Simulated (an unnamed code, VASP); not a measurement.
# Cross-check of TePtS between VASP and the unnamed code, part 2 of 3

Wanted: the spread between two codes on one cell, functional and k mesh. The cell is taken from a series of runs on this material, whose earlier steps may have relaxed, scaled, displaced or heated it; both programs get it as it stands.

VASP 6.6.1 and the unnamed code.

So far: The starting structure; the unnamed code: zone-centre phonons, PBE, pair 1.

### 3. VASP: zone-centre phonons, PBE, pair 1

Level of this step: PBE; plane waves and PAW (Pt, S, Te) (VASP).

The same cell, functional and mesh now go to VASP, with its own data sets.

Lines of VASP's logs that name or quote its potential files are left out.

File INCAR:

```
SYSTEM = TePtS
PREC = Accurate
ENCUT = 500
EDIFF = 1E-08
NELM = 120
ISMEAR = 0
SIGMA = 0.01
LREAL = .FALSE.
ALGO = Normal
GGA = PE
NBANDS = 17
LASPH = .TRUE.
LORBIT = 11
LWAVE = .FALSE.
LCHARG = .FALSE.
ISIF = 2
IBRION = 8
GGA_COMPAT = .FALSE.
EFERMI = MIDGAP
NELMDL = -8
KPAR = 2
```

File POSCAR:

```
TePtS
1.0
    3.8106982977      0.0000000000      0.0000000000
   -1.9053491489      3.2671599167      0.0000000000
    0.0000000000      0.0000000000     30.0000000000
Pt S Te
1 1 1
Direct
    0.0002389801      0.0004779602      0.3350337825
    0.3342405350      0.6684810701      0.3748924935
    0.6655204848      0.3310409697      0.2867403906
```

File KPOINTS:

```
Automatic mesh
0
Gamma
9 9 1
0 0 0
```

Potentials, in the order of the species: Pt, S and Te (PBE family, release 64).

On the command line:

```bash
$ mpirun -np 2 vasp_std
```

Numbers of over 12 decimals in the logs are rounded to 6 here.

The log of the run:

```text
[banner, memory and clock lines left out]
running    2 mpi-ranks, on    1 nodes
 distrk:  each k-point on    1 cores,    2 groups
 distr:  one band on    1 cores,    1 groups

 POSCAR found type information on POSCAR PtS Te
 POSCAR found :  3 types and       3 ions
 LDA part: xc-table for (Slater+PW92), standard interpolation
 POSCAR, INCAR and KPOINTS ok, starting setup
 FFT: planning ... GRIDC
 FFT: planning ... GRID_SOFT
 FFT: planning ... GRID
 WAVECAR not read
 entering main loop
       N       E                     dE             d eps       ncg     rms          rms(c)
DAV:   1     0.167168497935E+03    0.16717E+03   -0.64948E+03   850   0.864E+02
DAV:   2     0.482508670172E+01   -0.16234E+03   -0.15459E+03  1447   0.154E+02
DAV:   3    -0.148674495226E+02   -0.19693E+02   -0.19485E+02  1063   0.667E+01
DAV:   4    -0.152410070552E+02   -0.37356E+00   -0.37290E+00  1172   0.112E+01
DAV:   5    -0.152507806431E+02   -0.97736E-02   -0.97728E-02  1312   0.175E+00
DAV:   6    -0.152508669750E+02   -0.86332E-04   -0.86331E-04  1208   0.140E-01
DAV:   7    -0.152508688412E+02   -0.18662E-05   -0.18662E-05  1303   0.202E-02
DAV:   8    -0.152508688590E+02   -0.17767E-07   -0.17716E-07  1202   0.188E-03    0.135E+01
DAV:   9    -0.143791113567E+02    0.87176E+00   -0.53494E+00  1170   0.212E+01    0.882E+00
DAV:  10    -0.142668093646E+02    0.11230E+00   -0.17495E+00  1069   0.113E+01    0.348E+00
DAV:  11    -0.142020400026E+02    0.64769E-01   -0.19504E-01  1165   0.386E+00    0.742E-01
DAV:  12    -0.141998437541E+02    0.21962E-02   -0.33927E-02  1215   0.141E+00    0.389E-01
DAV:  13    -0.141998400095E+02    0.37446E-05   -0.24656E-03  1213   0.397E-01    0.195E-01
DAV:  14    -0.142000475881E+02   -0.20758E-03   -0.11810E-03  1083   0.215E-01    0.940E-02
[...]
DAV:  25    -0.142003322262E+02   -0.21010E-05   -0.62504E-08   904   0.608E-04    0.348E-04
DAV:  26    -0.142003331034E+02   -0.87721E-06   -0.12915E-08   967   0.349E-04    0.216E-04
DAV:  27    -0.142003334306E+02   -0.32723E-06   -0.35438E-09   927   0.177E-04    0.168E-04
DAV:  28    -0.142003336033E+02   -0.17264E-06   -0.38493E-10   887   0.126E-04    0.114E-04
DAV:  29    -0.142003336868E+02   -0.83529E-07   -0.48924E-10   860   0.908E-05    0.338E-05
DAV:  30    -0.142003337148E+02   -0.28012E-07    0.11139E-10   819   0.535E-05    0.272E-05
DAV:  31    -0.142003337273E+02   -0.12440E-07    0.22903E-10   846   0.248E-05    0.290E-05
DAV:  32    -0.142003337345E+02   -0.72730E-08    0.24742E-10   841   0.158E-05
   1 F= -.14200334E+02 E0= -.14200334E+02  d E =0.000000E+00
 Linear response reoptimize wavefunctions to high precision
DAV:   1    -0.142003337376E+02   -0.30539E-08    0.26669E-10   880   0.893E-06
DAV:   2    -0.142003337377E+02   -0.10095E-09    0.26567E-10   981   0.231E-06
DAV:   3    -0.142003337376E+02    0.56389E-10    0.26976E-10   826   0.108E-06
 Linear response DOF=           9
 Linear response progress:
  Degree of freedom:   1/  9
       N       E                     dE             d eps       ncg     rms          rms(c)
RMM:   1    -0.254003833707E+00   -0.25400E+00   -0.25372E-01  2577   0.335E+00
RMM:   2    -0.247915095731E+00    0.60887E-02   -0.73820E-03  2140   0.523E-01    0.214E-01
RMM:   3    -0.247818277169E+00    0.96819E-04   -0.41967E-04  2135   0.130E-01    0.131E-01
RMM:   4    -0.248436190514E+00   -0.61791E-03   -0.71501E-04  2265   0.152E-01    0.227E-02
RMM:   5    -0.248383523482E+00    0.52667E-04   -0.45865E-05  2239   0.423E-02    0.102E-02
RMM:   6    -0.248381344553E+00    0.21789E-05   -0.99429E-06  2354   0.174E-02    0.232E-03
RMM:   8    -0.248359745495E+00    0.10255E-04   -0.13102E-07  2367   0.234E-03    0.277E-04
RMM:   9    -0.248357599548E+00    0.21459E-05   -0.93380E-08  2502   0.765E-04    0.228E-04
RMM:  10    -0.248358573241E+00   -0.97369E-06   -0.65842E-08  2475   0.523E-04    0.367E-05
RMM:  11    -0.248358755703E+00   -0.18246E-06   -0.78007E-08  2521   0.129E-04    0.175E-05
RMM:  12    -0.248358816806E+00   -0.61102E-07   -0.56882E-09  2515   0.446E-05    0.942E-06
[...]
RMM:  13    -0.284653822671E+00   -0.46126E-07   -0.40570E-08  1590   0.206E-04    0.485E-05
RMM:  14    -0.284654194183E+00   -0.37151E-06   -0.44092E-08  1618   0.156E-04    0.245E-05
RMM:  15    -0.284654190207E+00    0.39765E-08   -0.33806E-08  1656   0.105E-04    0.127E-05
 first order change of Fermi-energy   0.20150E+00
 force on displaced ion       1 direction 3 :   0.000  -0.065 -14.822
 Linear response progress:
  Degree of freedom:   4/  9
       N       E                     dE             d eps       ncg     rms          rms(c)
RMM:   1    -0.101047934786E+00   -0.10105E+00    0.24567E-02  3370   0.200E+00
RMM:   2    -0.992703465366E-01    0.17776E-02   -0.28098E-03  2321   0.317E-01    0.141E-01
RMM:   3    -0.993417196052E-01   -0.71373E-04   -0.12263E-04  2260   0.701E-02    0.750E-02
RMM:   4    -0.994977372491E-01   -0.15602E-03   -0.39933E-05  2325   0.377E-02    0.119E-02
RMM:   5    -0.994968103542E-01    0.92689E-06   -0.15379E-06  2441   0.882E-03    0.467E-03
RMM:   6    -0.994791193487E-01    0.17691E-04   -0.48757E-07  2445   0.349E-03    0.122E-03
RMM:   7    -0.994845107274E-01   -0.53914E-05   -0.65255E-08  2462   0.109E-03    0.470E-04
[...]
first order change of Fermi-energy  -0.53937E-02
 force on displaced ion       2 direction 2 :   0.000  -6.079  -0.031
 Linear response progress:
  Degree of freedom:   6/  9
       N       E                     dE             d eps       ncg     rms          rms(c)
RMM:   1    -0.137458072879E+00   -0.13746E+00    0.64178E-03  1962   0.189E+00
RMM:   2    -0.135273267099E+00    0.21848E-02   -0.26085E-03  1404   0.305E-01    0.205E-01
RMM:   3    -0.135125656105E+00    0.14761E-03   -0.21181E-04  1424   0.766E-02    0.126E-01
RMM:   4    -0.135111723404E+00    0.13933E-04   -0.85260E-05  1441   0.560E-02    0.225E-02
RMM:   5    -0.135133512952E+00   -0.21790E-04   -0.28241E-05  1514   0.303E-02    0.107E-02
RMM:   6    -0.135144578479E+00   -0.11066E-04   -0.15067E-06  1488   0.674E-03    0.426E-03
RMM:   7    -0.135149682332E+00   -0.51039E-05   -0.36295E-07  1526   0.310E-03    0.117E-03
RMM:   8    -0.135148471680E+00    0.12107E-05   -0.44429E-08  1529   0.904E-04    0.818E-04
RMM:   9    -0.135147536770E+00    0.93491E-06   -0.30483E-08  1530   0.801E-04    0.261E-04
RMM:  10    -0.135149041712E+00   -0.15049E-05   -0.77886E-09  1514   0.222E-04    0.121E-04
RMM:  11    -0.135150598588E+00   -0.15569E-05   -0.21662E-08  1528   0.206E-04    0.528E-05
RMM:  12    -0.135151321869E+00   -0.72328E-06   -0.70743E-08  1585   0.205E-04    0.340E-05
RMM:  13    -0.135152108615E+00   -0.78675E-06   -0.25489E-07  1586   0.166E-04    0.208E-05
RMM:  14    -0.135152317185E+00   -0.20857E-06    0.71288E-08  1607   0.820E-05    0.848E-06
RMM:  15    -0.135152318486E+00   -0.13009E-08    0.13936E-08  1600   0.535E-05    0.582E-06
 first order change of Fermi-energy  -0.60790E+00
 force on displaced ion       2 direction 3 :   0.000  -0.030  -8.615
 Linear response progress:
  Degree of freedom:   7/  9
       N       E                     dE             d eps       ncg     rms          rms(c)
RMM:   1    -0.404279673766E-01   -0.40428E-01    0.29085E-02  3464   0.104E+00
RMM:   2    -0.402022007012E-01    0.22577E-03   -0.18014E-03  2328   0.216E-01    0.894E-02
RMM:   3    -0.401562502639E-01    0.45950E-04   -0.85864E-05  2266   0.546E-02    0.570E-02
RMM:   4    -0.401180535137E-01    0.38197E-04   -0.26125E-05  2354   0.328E-02    0.688E-03
RMM:   5    -0.401097194291E-01    0.83341E-05   -0.12424E-06  2478   0.679E-03    0.381E-03
RMM:   6    -0.401021675201E-01    0.75519E-05   -0.40764E-07  2434   0.303E-03    0.994E-04
RMM:   7    -0.401018075111E-01    0.36001E-06   -0.16442E-09  2508   0.761E-04    0.558E-04
RMM:   8    -0.401017260941E-01    0.81417E-07    0.19930E-08  2506   0.324E-04    0.243E-04
RMM:   9    -0.401016719951E-01    0.54099E-07    0.32422E-08  2512   0.120E-04    0.946E-05
RMM:  10    -0.401016581924E-01    0.13803E-07    0.99554E-09  2505   0.657E-05    0.186E-05
RMM:  11    -0.401016703395E-01   -0.12147E-07    0.55606E-09  2581   0.220E-05    0.562E-06
RMM:  12    -0.401016798484E-01   -0.95089E-08    0.49367E-09  2549   0.103E-05    0.282E-06
 first order change of Fermi-energy  -0.60182E-03
 force on displaced ion       3 direction 1 :  -8.447  -0.000   0.000
 Linear response progress:
  Degree of freedom:   8/  9
       N       E                     dE             d eps       ncg     rms          rms(c)
RMM:   1    -0.402814104128E-01   -0.40281E-01    0.27787E-02  2104   0.104E+00
RMM:   2    -0.400086953645E-01    0.27272E-03   -0.17688E-03  1427   0.214E-01    0.884E-02
RMM:   3    -0.399610023027E-01    0.47693E-04   -0.87002E-05  1382   0.539E-02    0.563E-02
RMM:   4    -0.399202627769E-01    0.40740E-04   -0.26284E-05  1432   0.324E-02    0.693E-03
RMM:   5    -0.399119098442E-01    0.83529E-05   -0.10061E-06  1510   0.695E-03    0.381E-03
RMM:   6    -0.399065503164E-01    0.53595E-05   -0.26647E-07  1509   0.274E-03    0.190E-03
RMM:   7    -0.399039714691E-01    0.25788E-05   -0.85735E-09  1507   0.131E-03    0.742E-04
RMM:   8    -0.399039436510E-01    0.27818E-07    0.89166E-09  1527   0.570E-04    0.284E-04
RMM:   9    -0.399038223712E-01    0.12128E-06    0.62143E-09  1548   0.188E-04    0.886E-05
RMM:  10    -0.399037947212E-01    0.27650E-07    0.13334E-08  1551   0.629E-05    0.463E-05
RMM:  11    -0.399037928489E-01    0.18723E-08    0.11822E-08  1528   0.515E-05    0.704E-06
 first order change of Fermi-energy  -0.64834E-01
 force on displaced ion       3 direction 2 :   0.000  -8.484  -0.034
 Linear response progress:
  Degree of freedom:   9/  9
       N       E                     dE             d eps       ncg     rms          rms(c)
RMM:   1    -0.790758578724E-01   -0.79076E-01    0.26601E-02  1987   0.104E+00
RMM:   2    -0.782308608695E-01    0.84500E-03   -0.14176E-03  1395   0.212E-01    0.143E-01
RMM:   3    -0.780377200239E-01    0.19314E-03   -0.15276E-04  1469   0.649E-02    0.962E-02
RMM:   4    -0.779479129885E-01    0.89807E-04   -0.13374E-04  1550   0.535E-02    0.356E-02
RMM:   5    -0.779201367151E-01    0.27776E-04   -0.41642E-05  1522   0.283E-02    0.134E-02
RMM:   6    -0.779371128524E-01   -0.16976E-04   -0.40121E-06  1528   0.107E-02    0.670E-03
RMM:   7    -0.779425436315E-01   -0.54308E-05   -0.42359E-07  1533   0.334E-03    0.182E-03
RMM:   8    -0.779441731818E-01   -0.16296E-05   -0.11013E-07  1535   0.159E-03    0.143E-03
RMM:   9    -0.779462614864E-01   -0.20883E-05   -0.84867E-08  1543   0.138E-03    0.760E-04
RMM:  10    -0.779479483760E-01   -0.16869E-05   -0.33499E-08  1529   0.363E-04    0.540E-04
RMM:  11    -0.779528556439E-01   -0.49073E-05   -0.12248E-07  1575   0.806E-04    0.217E-04
RMM:  12    -0.779539727840E-01   -0.11171E-05   -0.28005E-07  1603   0.275E-04    0.161E-04
RMM:  13    -0.779555932160E-01   -0.16204E-05   -0.66105E-07  1632   0.392E-04    0.793E-05
RMM:  14    -0.779556632849E-01   -0.70069E-07   -0.62407E-07  1641   0.114E-04    0.420E-05
RMM:  15    -0.779557308476E-01   -0.67563E-07   -0.36325E-07  1667   0.114E-04    0.165E-05
RMM:  16    -0.779557275135E-01    0.33341E-08   -0.21672E-07  1697   0.102E-04    0.262E-05
RMM:  17    -0.779557807837E-01   -0.53270E-07    0.36452E-08  1678   0.590E-05    0.488E-06
RMM:  18    -0.779557934574E-01   -0.12674E-07    0.23608E-08  1585   0.232E-05    0.310E-06
RMM:  19    -0.779558145674E-01   -0.21110E-07    0.24599E-08  1651   0.299E-05    0.378E-06
RMM:  20    -0.779558228557E-01   -0.82884E-08   -0.39786E-09  1467   0.126E-05    0.235E-06
 first order change of Fermi-energy   0.40549E+00
 force on displaced ion       3 direction 3 :   0.000  -0.037  -9.526
 Linear response finished
```

OUTCAR, selected parts (step 3):

```text
ion  position               nearest neighbor table
   1  0.000  0.000  0.335-   2 2.49   2 2.50   2 2.50   3 2.62   3 2.63   3 2.63
   2  0.334  0.668  0.375-   1 2.49   1 2.50   1 2.50
   3  0.666  0.331  0.287-   1 2.62   1 2.63   1 2.63

  LATTYP: Found a base centered orthorhombic cell.
 ALAT       =     3.8106982977
 B/A-ratio  =     1.7147302995
 C/A-ratio  =     7.8725728610

 Subroutine GETGRP returns: Found  2 space group operations
 (whereof  2 operations were pure point group operations)

The static configuration has the point symmetry C_1h.

 Found     25 irreducible k-points:

   k-points           NKPTS =     25   k-points in BZ     NKDIM =     25   number of bands    NBANDS=     17

   dimension x,y,z NGX =    28 NGY =   28 NGZ =  224
   dimension x,y,z NGXF=    56 NGYF=   56 NGZF=  448

   ENCUT  =  500.0 eV  36.75 Ry    6.06 a.u.   6.95  6.90 54.70*2*pi/ulx,y,z

   NELECT =      22.0000    total number of electrons

 k-points in reciprocal lattice and weights: Automatic mesh
   0.00000000  0.00000000  0.00000000       0.012
   0.11111111 -0.00000000  0.00000000       0.049
   0.22222222  0.00000000  0.00000000       0.049
   0.33333333  0.00000000  0.00000000       0.049
   0.44444444  0.00000000  0.00000000       0.049
   0.00000000  0.11111111  0.00000000       0.025
   0.11111111  0.11111111  0.00000000       0.049
   0.22222222  0.11111111  0.00000000       0.049
   0.33333333  0.11111111  0.00000000       0.049
[...]
0.00000000  0.44444444  0.00000000       0.025
   0.11111111  0.44444444  0.00000000       0.025

 average (electrostatic) potential at core
       1 -77.5981       2 -94.6108       3 -97.8316

  Total        0.0083769      0.3808450     -0.1029962     -0.0000000     -0.0007992      0.0000000
  in kB        0.0359335      1.6336635     -0.4418101     -0.0000000     -0.0034280      0.0000000
  external PRESSURE =       0.4092623 kB  Pullay stress =       0.0000000 kB

  energy-cutoff  :      500.00
  volume of cell :      373.50
      direct lattice vectors                 reciprocal lattice vectors
     3.810698298  0.000000000  0.000000000     0.262419095  0.153038117  0.000000000
    -1.905349149  3.267159917  0.000000000     0.000000000  0.306076233  0.000000000
     0.000000000  0.000000000 30.000000000     0.000000000  0.000000000  0.033333333

 POSITION                                       TOTAL-FORCE (eV/Angst)
 -----------------------------------------------------------------------------------
     -0.00000      0.00156     10.05101         0.000000     -0.000022     -0.000161
     -0.00000      2.18403     11.24677         0.000000     -0.000266     -0.029218
      1.90535      1.08156      8.60221        -0.000000      0.000287      0.029379
 -----------------------------------------------------------------------------------
    total drift:                               -0.000000     -0.000071     -0.000290

 Eigenvectors and eigenvalues of the dynamical matrix
 ----------------------------------------------------

   1 f  =    8.604405 THz    54.063074 2PiTHz  287.012072 cm-1    35.584946 meV
             X         Y         Z           dx          dy          dz
     -0.000000  0.001562 10.051013    -0.000000    0.005552    0.355455
     -0.000000  2.184035 11.246775     0.000000   -0.012397   -0.934150
      1.905349  1.081564  8.602212     0.000000   -0.000573    0.028826

   2 f  =    7.353426 THz    46.202936 2PiTHz  245.283877 cm-1    30.411311 meV
             X         Y         Z           dx          dy          dz
     -0.000000  0.001562 10.051013     0.000000   -0.427603    0.003634
     -0.000000  2.184035 11.246775    -0.000000    0.900557   -0.013094
      1.905349  1.081564  8.602212    -0.000000    0.077231    0.002051

   3 f  =    7.232153 THz    45.440955 2PiTHz  241.238643 cm-1    29.909766 meV
             X         Y         Z           dx          dy          dz
     -0.000000  0.001562 10.051013    -0.429765   -0.000000    0.000000
     -0.000000  2.184035 11.246775     0.899339    0.000000   -0.000000
      1.905349  1.081564  8.602212     0.080564    0.000000    0.000000

   4 f  =    5.333651 THz    33.512321 2PiTHz  177.911463 cm-1    22.058200 meV
             X         Y         Z           dx          dy          dz
     -0.000000  0.001562 10.051013    -0.000000    0.014736    0.568895
     -0.000000  2.184035 11.246775    -0.000000    0.011360    0.191762
      1.905349  1.081564  8.602212     0.000000   -0.023909   -0.799167

   5 f  =    5.009911 THz    31.478202 2PiTHz  167.112656 cm-1    20.719319 meV
             X         Y         Z           dx          dy          dz
     -0.000000  0.001562 10.051013    -0.000000    0.516574   -0.017005
     -0.000000  2.184035 11.246775    -0.000000    0.313485   -0.006326
      1.905349  1.081564  8.602212     0.000000   -0.796219    0.024179

   6 f  =    4.999238 THz    31.411140 2PiTHz  166.756636 cm-1    20.675179 meV
             X         Y         Z           dx          dy          dz
     -0.000000  0.001562 10.051013     0.515212    0.000000   -0.000000
     -0.000000  2.184035 11.246775     0.317517    0.000000   -0.000000
      1.905349  1.081564  8.602212    -0.796078   -0.000000    0.000000

   7 f/i=    0.000405 THz     0.002547 2PiTHz    0.013524 cm-1     0.001677 meV
             X         Y         Z           dx          dy          dz
     -0.000000  0.001562 10.051013     0.741524   -0.000000    0.000000
     -0.000000  2.184035 11.246775     0.300619   -0.000000    0.000000
      1.905349  1.081564  8.602212     0.599808   -0.000000    0.000000

   8 f/i=    0.001080 THz     0.006788 2PiTHz    0.036037 cm-1     0.004468 meV
             X         Y         Z           dx          dy          dz
     -0.000000  0.001562 10.051013    -0.000000   -0.666669    0.324898
     -0.000000  2.184035 11.246775    -0.000000   -0.270322    0.131695
      1.905349  1.081564  8.602212    -0.000000   -0.538957    0.262872

   9 f/i=    0.001283 THz     0.008061 2PiTHz    0.042793 cm-1     0.005306 meV
             X         Y         Z           dx          dy          dz
     -0.000000  0.001562 10.051013    -0.000000   -0.324980   -0.666444
     -0.000000  2.184035 11.246775    -0.000000   -0.131788   -0.270252
      1.905349  1.081564  8.602212    -0.000000   -0.262724   -0.539269

 ELASTIC MODULI CONTR FROM IONIC RELAXATION (kBar)
 Direction    XX          YY          ZZ          XY          YZ          ZX
 --------------------------------------------------------------------------------
 XX        -148.2694    -80.1812   -136.1029      0.0000     63.1466     -0.0000
 YY         -80.1812   -152.9190   -137.0056      0.0000    -67.9516      0.0000
 ZZ        -136.1029   -137.0056   -164.1430      0.0000     -0.4973      0.0000
 XY           0.0000      0.0000      0.0000    -37.1977      0.0000     62.4047
 YZ          63.1466    -67.9516     -0.4973      0.0000   -127.7967      0.0000
 ZX          -0.0000      0.0000      0.0000     62.4047      0.0000   -108.6601
 --------------------------------------------------------------------------------
```

### 4. Differences

Known differences besides the potentials themselves: fixed occupations in the unnamed code, narrow Gaussian smearing in VASP; the unnamed code cuts the interaction across the vacuum, VASP repeats the sheet without a dipole correction; the data sets hold 40 valence electrons in the unnamed code (on its PAW soft_1 files) and 22 in VASP; the cutoff is 420 eV in the unnamed code and 500 eV in VASP. Total energies have different zeros and are not compared.

Compared:

```
             quantity  unnamed  VASP  difference
optical mode 1 (cm⁻¹)   167.2  166.8     +0.28 %
optical mode 2 (cm⁻¹)   167.6  167.1     +0.30 %
optical mode 3 (cm⁻¹)   177.9  177.9     -0.02 %
optical mode 4 (cm⁻¹)   242.2  241.2     +0.39 %
optical mode 5 (cm⁻¹)   246.3  245.3     +0.43 %
optical mode 6 (cm⁻¹)   287.4  287.0     +0.14 %
```

Modes are paired by rising frequency, not by their patterns, so a pair may set unlike modes beside each other; they are those without the splitting of longitudinal modes. Where the cell holds vacuum, a pressure given here is an average over it and none of the material.

(Part 2 of 3 ends here.)

[Lines on the potential files, build, host, timing and source positions are cut from VASP's logs without a mark.]

[Logs are printed without paths, hosts, clocks, repeated set-up lines and the standing remarks that a program may print on its own settings, such as how far it seeks lower states.]

[Hosts, paths, dates, database ids (printed as entryN), source tags and the programs' standing remarks are cut or masked in the printed files.]

[VASP runs that did not converge can be left out without a line of their own.]
